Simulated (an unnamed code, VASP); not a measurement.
## Two plane-wave programs on MgBr2

```
CELL_PARAMETERS angstrom
3.72400 0.00000 0.00000
-1.86200 3.22508 0.00000
0.00000 0.00000 32.00000
ATOMIC_POSITIONS crystal
Mg 0.00000 0.00000 0.50000
Br 0.33333 0.66667 0.55223
Br 0.33333 0.66667 0.44777
```

The cell was built by a generator and needn't be a form met in nature.

Alike in both runs: functional PBE; dispersion D3(BJ); k mesh 9 × 9 × 1; occupations gaussian, width 0.02 eV; no spin polarisation.

The unnamed code relaxed the structure, and its values are those at the end. VASP's run is a single point on that final structure, the one shown.

|  | VASP | unnamed code |
| --- | --- | --- |
| version | VASP 6.6.1 | unnamed code |
| potentials or method | VASP PAW PBE potentials, release 64 (Mg, Br) | scalar-relativistic, plane waves, PAW |
| plane-wave cutoff (eV) | 520 | 420 |
| valence electrons in the cell | 16 | 24 |

The unnamed code gave:

| Item | Value |
| --- | --- |
| gap on the k mesh at the Fermi level (eV) | 3.83 |
| least direct gap on the mesh (eV) | 3.83 |
| rms of the force components (eV/Å) | 0.000 |

Question: What did VASP give for the same quantities?

Answer: gap on the k mesh at the Fermi level (eV): 3.82; least direct gap on the mesh (eV): 3.82; rms of the force components (eV/Å): 0.007.

With one functional, cell and mesh, what is left measures potentials, basis and numerics. The two sets of potentials don't hold the same shells in valence.

Expect the measured gap to be larger: semilocal functionals such as PBE lack the derivative discontinuity.
